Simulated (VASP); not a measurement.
A 71-atom supercell of ZnO (wurtzite) holds Zn vacancy in charge state -1. It is relaxed twice, with the total moment held at 1 and at 3 μB. Calculation: PBE GGA, VASP's PBE PAW potentials (set 64) (plane waves; VASP 6.6.1). Numerical set-up: PREC = Normal, LREAL = Auto, ISYM = 0, NELECT = 637.0, EDIFF = 1E-5, 400 eV cut-off, 1×1×1 Γ-centred mesh, Gaussian smearing of 0.050 eV, potentials Zn O.

The cell is charged, with a uniform compensating background. The supercell is sampled at Γ alone, which is coarse: total energies, pressure and levels can be off, energies of defects by several tenths of an eV.

Task: Which spin state lies lower, and by how much?

Result: The state with 1 μB lies lower, by 0.70 eV. Vacancy in charge state -1 has only one hole, so 3 μB is reached by lifting an electron from the valence or defect levels into the conduction band of ZnO. The difference therefore mostly reflects the host's band gap, which PBE makes far too small, and isn't a spin splitting within the vacancy's own levels.

The cell is a supercell with a defect, built from ZnO (wurtzite).
